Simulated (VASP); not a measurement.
Output of a VASP run:

### OSZICAR
```
       N       E                     dE             d eps       ncg     rms          rms(c)
DAV:   1     0.426978113680E+02    0.42698E+02   -0.10343E+04  1004   0.129E+03
DAV:   2    -0.631662881610E+02   -0.10586E+03   -0.10316E+03  1232   0.264E+02
DAV:   3    -0.672033476782E+02   -0.40371E+01   -0.40305E+01  1106   0.480E+01
DAV:   4    -0.672313806833E+02   -0.28033E-01   -0.28031E-01  1196   0.472E+00
DAV:   5    -0.672317605199E+02   -0.37984E-03   -0.37984E-03  1142   0.532E-01    0.321E+00
DAV:   6    -0.613558390526E+02    0.58759E+01   -0.23869E+00   980   0.153E+01    0.377E+00
DAV:   7    -0.614160045074E+02   -0.60165E-01   -0.29535E-01   980   0.562E+00    0.171E+00
DAV:   8    -0.614540860142E+02   -0.38082E-01   -0.48348E-01   998   0.633E+00    0.866E-01
DAV:   9    -0.614801864001E+02   -0.26100E-01   -0.14012E-01   980   0.368E+00    0.725E-01
DAV:  10    -0.615412801862E+02   -0.61094E-01   -0.39576E-02  1022   0.177E+00    0.110E-01
DAV:  11    -0.615356712306E+02    0.56090E-02   -0.34135E-02   998   0.227E+00    0.334E-01
DAV:  12    -0.615358763644E+02   -0.20513E-03   -0.16208E-03  1064   0.228E-01    0.386E-01
DAV:  13    -0.615394564751E+02   -0.35801E-02   -0.22531E-04  1004   0.157E-01    0.371E-01
DAV:  14    -0.615479377570E+02   -0.84813E-02   -0.35188E-03   980   0.717E-01    0.452E-01
DAV:  15    -0.615495820171E+02   -0.16443E-02   -0.46949E-04  1022   0.229E-01    0.442E-01
DAV:  16    -0.615497529680E+02   -0.17095E-03   -0.71435E-05  1040   0.928E-02    0.436E-01
DAV:  17    -0.615496489663E+02    0.10400E-03   -0.79448E-05   992   0.788E-02    0.406E-01
DAV:  18    -0.615496773190E+02   -0.28353E-04   -0.10289E-05  1004   0.387E-02    0.401E-01
DAV:  19    -0.615496806880E+02   -0.33690E-05   -0.17221E-06  1088   0.152E-02    0.403E-01
DAV:  20    -0.615496806913E+02   -0.33003E-08   -0.13575E-08   640   0.831E-04
   1 F= -.61549681E+02 E0= -.61549681E+02  d E =0.000000E+00
       N       E                     dE             ncg
       N       E                     dE             ncg
```

File OUTCAR:
```
------------------------ aborting loop because EDIFF is reached ----------------------------------------
  FORCE on cell =-STRESS in cart. coord.  units (eV):
  Direction    XX          YY          ZZ          XY          YZ          ZX
  --------------------------------------------------------------------------------------
  Total        0.1150101      0.1150101      0.1150101     -0.0000000     -0.0000000      0.0000000
  in kB        3.2632576      3.2632576      3.2632576     -0.0000000     -0.0000000      0.0000000
  external PRESSURE =       3.2632576 kB  Pullay stress =       0.0000000 kB
  volume of cell :       56.47
      direct lattice vectors                 reciprocal lattice vectors
     3.836469239  0.000000000  0.000000000     0.260656332  0.000000000  0.000000000
     0.000000000  3.836469239  0.000000000     0.000000000  0.260656332  0.000000000
     0.000000000  0.000000000  3.836469239     0.000000000  0.000000000  0.260656332
 POSITION                                       TOTAL-FORCE (eV/Angst)
 -----------------------------------------------------------------------------------
      0.00000      0.00000      0.00000         0.000000      0.000000      0.000000
      1.91823      1.91823      1.91823         0.000000      0.000000      0.000000
 -----------------------------------------------------------------------------------
    total drift:                               -0.000000      0.000000     -0.000000
  FREE ENERGIE OF THE ION-ELECTRON SYSTEM (eV)
  ---------------------------------------------------
  free  energy   TOTEN  =       -61.5496806913 eV

  energy  without entropy=      -61.5496806913  energy(sigma->0) =      -61.54968069

 total charge

# of ion       s       p       d       tot
------------------------------------------
    1        1.322   0.108   9.659  11.089
    2        1.609   3.541   0.000   5.150
--------------------------------------------------
tot          2.931   3.649   9.659  16.239
```
(Selected blocks of OUTCAR.)

**POSCAR**
```
TlCl
1
    3.8364692393     0.0000000000     0.0000000000
   -0.0000000000     3.8364692393     0.0000000000
    0.0000000000     0.0000000000     3.8364692393
Tl Cl
1 1
Direct
  0.0000000000   0.0000000000   0.0000000000
  0.5000000000   0.5000000000   0.5000000000
```

Question: Write an INCAR and KPOINTS that could have produced this output.

Answer: Several could match; the one computed here: the input of the run itself, r2SCAN meta-GGA, plane waves, VASP's PBE PAW potentials (set 64).

### INCAR
```
# general
SYSTEM =TlCl
PREC   =Accurate
ENCUT  =520
LREAL  =F
LASPH  =T

# electronic loop
EDIFF  =1E-7
NELM   =100
ALGO   =Normal
LMAXMIX=4
LMIXTAU=T

# smearing
ISMEAR =-5

# functional
METAGGA=R2SCAN

# ions
ISIF   =2

# output
LWAVE  =F
LCHARG =F
LORBIT =11
NEDOS  =601
```

### KPOINTS_OPT
```
k-points along high-symmetry lines
10
Line-mode
Reciprocal
  0.000000   0.000000   0.000000 ! GAMMA
  0.000000   0.500000   0.000000 ! X

  0.000000   0.500000   0.000000 ! X
  0.500000   0.500000   0.000000 ! M

  0.500000   0.500000   0.000000 ! M
  0.000000   0.000000   0.000000 ! GAMMA

  0.000000   0.000000   0.000000 ! GAMMA
  0.500000   0.500000   0.500000 ! R

  0.500000   0.500000   0.500000 ! R
  0.000000   0.500000   0.000000 ! X

  0.500000   0.500000   0.500000 ! R
  0.500000   0.500000   0.000000 ! M
```

**KPOINTS**
```
Automatic mesh
0
Gamma
8 8 8
0 0 0
```

POTCAR, in this order: Tl_d Cl (PBE.64 set). Program: vasp_std.

The compound is TlCl in the CsCl type structure. It was relaxed first.
